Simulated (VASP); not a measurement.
# LuSb (CsCl type) (Pm-3m) in VASP: notebook, part 2 of 2

VASP 6.6.1. The steps go on from the part before.

### 5 Density of states, PBEsol

This run uses another cell than the first one, of 24.89 Å³/atom, 2.222 times its volume.

The input, POSCAR:

```
LuSb
1.0
    3.6786589106      0.0000000000      0.0000000000
    0.0000000000      3.6786589106      0.0000000000
    0.0000000000      0.0000000000      3.6786589106
Lu Sb
1 1
Direct
    0.0000000000      0.0000000000      0.0000000000
    0.5000000000      0.5000000000      0.5000000000
```

The input, INCAR.step1:

```
SYSTEM = LuSb
  PREC = Accurate
  ENCUT = 520
  EDIFF = 1E-6
  ISMEAR = -1
  SIGMA = 0.05
  LREAL = .FALSE.
  LASPH = .TRUE.
  NELM = 100
  ALGO = Normal
  ISIF = 2
  LWAVE = .FALSE.
  LCHARG = .TRUE.
  GGA = PS
  NBANDS = 22
```

The input, KPOINTS.step1:

```
regular mesh
0
G
  11 11 11
  0 0 0
```

The input, INCAR.step2:

```
SYSTEM = LuSb
  PREC = Accurate
  ENCUT = 520
  EDIFF = 1E-6
  ISMEAR = -5
  SIGMA = 0.05
  LREAL = .FALSE.
  LASPH = .TRUE.
  NELM = 100
  ALGO = Normal
  ISIF = 2
  LWAVE = .FALSE.
  LCHARG = .FALSE.
  GGA = PS
  LORBIT = 10
  NBANDS = 22
  NEDOS = 2001
  ICHARG = 11
```

The input, KPOINTS.step2:

```
regular mesh
0
G
  17 17 17
  0 0 0
```

Potentials or basis: VASP PAW PBE potentials, release 64 (Lu, Sb).

Command:

```console
$ cat potpaw_PBE.64/Lu/POTCAR potpaw_PBE.64/Sb/POTCAR > POTCAR
$ cp INCAR.step1 INCAR
$ cp KPOINTS.step1 KPOINTS
$ mpirun -np 1 vasp_std > vasp.out
$ cp INCAR.step2 INCAR
$ cp KPOINTS.step2 KPOINTS
$ mpirun -np 1 vasp_std > vasp.out
```

OUTCAR:

```text
SYSTEM = LuSb
   PREC = Accurate
   ENCUT = 520
   EDIFF = 1E-6
   ISMEAR = -5
   LREAL = .FALSE.
   LASPH = .TRUE.
   NELM = 100
   ISIF = 2
   GGA = PS
   LORBIT = 10
   ICHARG = 11

 ion  position               nearest neighbor table
   1  0.000  0.000  0.000-   2 3.19   2 3.19   2 3.19   2 3.19   2 3.19   2 3.19   2 3.19   2 3.19

   2  0.500  0.500  0.500-   1 3.19   1 3.19   1 3.19   1 3.19   1 3.19   1 3.19   1 3.19   1 3.19

  LATTYP: Found a simple cubic cell.
 ALAT       =     3.6786589106

  Lattice vectors:

 A1 = (   3.6786589106,   0.0000000000,   0.0000000000)
 A2 = (   0.0000000000,   3.6786589106,   0.0000000000)
 A3 = (   0.0000000000,   0.0000000000,   3.6786589106)

Analysis of symmetry for initial positions (statically):
=====================================================================
 Subroutine PRICEL returns:
 Original cell was already a primitive cell.

 Routine SETGRP: Setting up the symmetry group for a
 simple cubic supercell.

 Subroutine GETGRP returns: Found 48 space group operations
 (whereof 48 operations were pure point group operations)
 out of a pool of 48 trial point group operations.

The static configuration has the point symmetry O_h .

Analysis of symmetry for dynamics (positions and initial velocities):
=====================================================================
 Subroutine PRICEL returns:
 Original cell was already a primitive cell.

 Routine SETGRP: Setting up the symmetry group for a
 simple cubic supercell.

 Subroutine GETGRP returns: Found 48 space group operations
 (whereof 48 operations were pure point group operations)
 out of a pool of 48 trial point group operations.

The dynamic configuration has the point symmetry O_h .

 Subroutine INISYM returns: Found 48 space group operations
[... 114 lines left out ...]
   ISMEAR =    -5;   SIGMA  =   0.05  broadening in eV -4-tet -1-fermi 0-gaus
   EFERMI_NEDOS =   21; number of points for ismear=-14 and -15
   IALGO  =     38    algorithm
   IMIX   =      4    mixing-type and parameters
     AMIX     =   0.40;   BMIX     =  1.00
     AMIX_MAG =   1.60;   BMIX_MAG =  1.00
  volume/ion in A,a.u.               =      24.89       167.97
  Fermi-wavevector in a.u.,A,eV,Ry     =   1.382799  2.613111 26.016150  1.912133
  Thomas-Fermi vector in A             =   2.507457
   LORBIT       =     10    0 simple, 1 ext, 2 COOP (PROOUT), +10 PAW based schemes
   GGA     = PS    functional components
   LHFCALC =     F    Hartree Fock is set to
   AEXX    =    0.0000 exact exchange contribution
   IVDW    =     0    specifies the selected vdW correction
   LEPSILON=     F    determine dielectric tensor
   LRPA    =     F    only Hartree local field effects (RPA)
 non-spin polarized calculation
 Fermi weights with tetrahedron method with Bloechl corrections
  energy-cutoff  :      520.00
  volume of cell :       49.78
 maximum number of plane-waves:      1357
 NGX is ok and might be reduce to    28

 number of electron      29.9999982 magnetization

 Free energy of the ion-electron system (eV)
  ---------------------------------------------------
  ext. energy  EPLUGINS =         0.00000000
  ---------------------------------------------------
  free energy    TOTEN  =       -10.91498334 eV

  energy without entropy =      -10.91498334  energy(sigma->0) =      -10.91498334

 E-fermi :   6.1700     XC(G=0): -11.0922

 val. band max:        6.2507823970   @ k =   0.1765   0.0588   0.0000
 cond. band min:       6.0981536046   @ k =   0.4706   0.3529   0.1765
 fundamental gap:     -0.1526287924
 Fermi energy:         6.1699970111

 k-point     1 :       0.0000    0.0000    0.0000
  band No.  band energies     occupation
      1     -50.4355      2.00000
      2     -21.0463      2.00000
      3     -21.0463      2.00000
      4     -21.0463      2.00000
      5      -5.1441      2.00000
      6       0.8432      2.00000
[... 589 lines left out ...]
     21      12.0878      0.00000
     22      12.5733      0.00000

 [... further k-points ...]
[... 5 lines left out ...]
  --------------------------------------------------------------------------------------
  -------------------------------------------------------------------------------------
  Total        0.2302731      0.2302731      0.2302731     -0.0000000      0.0000000      0.0000000
  in kB        7.4111435      7.4111435      7.4111435     -0.0000000      0.0000000      0.0000000
  external PRESSURE =       7.4111435 kB  Pullay stress =       0.0000000 kB

 VOLUME and BASIS-vectors are now :
 -----------------------------------------------------------------------------
  energy-cutoff  :      520.00
  volume of cell :       49.78
      direct lattice vectors                 reciprocal lattice vectors
     3.678658911  0.000000000  0.000000000     0.271838195  0.000000000  0.000000000
     0.000000000  3.678658911  0.000000000     0.000000000  0.271838195  0.000000000
     0.000000000  0.000000000  3.678658911     0.000000000  0.000000000  0.271838195

 POSITION                                       TOTAL-FORCE (eV/Angst)
 -----------------------------------------------------------------------------------
      0.00000      0.00000      0.00000         0.000000      0.000000      0.000000
      1.83933      1.83933      1.83933         0.000000      0.000000      0.000000
 -----------------------------------------------------------------------------------
    total drift:                               -0.000000     -0.000000     -0.000000

  FREE ENERGIE OF THE ION-ELECTRON SYSTEM (eV)
  ---------------------------------------------------
  free  energy   TOTEN  =       -10.9149833433 eV

  energy  without entropy=      -10.9149833433  energy(sigma->0) =      -10.91498334

 total charge

# of ion       s       p       d       f       tot
--------------------------------------------------
    1        2.266   6.051   0.837  13.980  23.133
    2        1.145   1.351   0.032   0.000   2.529
--------------------------------------------------
tot          3.410   7.403   0.869  13.980  25.662
```

Run time: 76 s. Hardware: 1 thread of Intel Xeon Platinum 8488C (Sapphire Rapids), shared host; peak memory 0.3 GiB.

What came out:

```yaml
Valence_electrons_inside_the_program's_atomic_spheres: Lu 23.13; Sb 2.53
```

Caveat: the PAW data sets were made with another functional, which shifts forces and pressure a little; spin-orbit coupling is left out, which moves the levels of the heavy elements; tetrahedron occupations give inexact forces and stress in metals.
